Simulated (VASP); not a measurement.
Calculation: PBEsol GGA, VASP's PBE PAW potentials (set 64) (plane waves; VASP 6.6.1). For the alloy's cell: Settings: 520 eV cut-off, 5×5×9 Γ-centred mesh, tetrahedra with Blöchl corrections, potentials In_d N Ga_d.

```tsv
end member	E (eV/atom)	V (Å³/atom)	gap (eV)
GaN (zinc blende)	-6.5613	11.36	1.73
InN (zinc blende)	-5.7788	15.52	0.00
```

An ordered cell with a fraction 0.75 of the second end member relaxes to

```cif
data_GaIn3N4
_chemical_formula_sum 'In3 N4 Ga1'
_space_group_name_H-M_alt 'P 1'
_space_group_IT_number 1
_cell_length_a 6.88793
_cell_length_b 6.88793
_cell_length_c 3.43564
_cell_angle_alpha 60.080
_cell_angle_beta 60.080
_cell_angle_gamma 59.990
loop_
_space_group_symop_operation_xyz
  'x, y, z'
loop_
_atom_site_label
_atom_site_type_symbol
_atom_site_fract_x
_atom_site_fract_y
_atom_site_fract_z
_atom_site_occupancy
In1 In 0.99936 0.99936 0.00128 1
In2 In 0.99968 0.50061 0.99971 1
In3 In 0.50061 0.99968 0.99971 1
N1 N 0.12509 0.12509 0.24981 1
N2 N 0.14835 0.61744 0.23422 1
N3 N 0.61744 0.14835 0.23422 1
N4 N 0.61079 0.61079 0.27842 1
Ga1 Ga 0.49869 0.49869 0.00263 1
```

Unless said otherwise, spin-orbit coupling is left out, though it shifts the bands of the heavy elements here.

### Question
Estimate the mixing energy, the deviation from a linear volume and the gap.

### Answer
Its energy is -5.9280 eV/atom, so the mixing energy is 46 meV/atom. The volume of 14.42 Å³/atom lies -0.4 % from the linear mean. The cell is without a gap at this level.
